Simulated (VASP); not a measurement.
LiBr (rock salt):

```yaml
crystal:
  lattice:
    - [0.00000, 2.75000, 2.75000]
    - [2.75000, 0.00000, 2.75000]
    - [2.75000, 2.75000, 0.00000]
  atoms:
    - { symbol: Li, position: [0.00000, 0.00000, 0.00000] }
    - { symbol: Br, position: [0.50000, 0.50000, 0.50000] }
```

The lowest empty band near Γ, direction [100], from PBE with spin-orbit coupling in VASP (PAW); its two spin partners are averaged. The gap over the points computed is 4.78 eV, and the next band on that side lies 5.54 eV away at the edge.

Run with 520 eV cut-off, 9×9×9 Γ-centred mesh, Gaussian smearing of 0.050 eV, potentials Li_sv Br.

| distance from the edge in k (1/Å) | distance in energy (meV) |
|---|---|
| 0.018 | 3.6 |
| 0.025 | 6.9 |
| 0.035 | 13.5 |
| 0.050 | 27.4 |
| 0.070 | 53.4 |

**Question.** Fit a parabola, E = ħ²k²/2m* (ħ²/2m0 = 3.810 eV Å²) and predict the row at 0.095 1/Å.

**Answer.** The electron mass is m* = 0.349 m0, and so 98.5 meV. The run gave 97.5 meV, -1.0 meV from the fit: away from the edge the band rises more slowly than a parabola.

Left out are points under 3 meV from the edge, since the levels carry 0.1 meV, and points farther than half the way to the next band.

The compound is LiBr in the rock salt structure. The cell was not relaxed at this level.
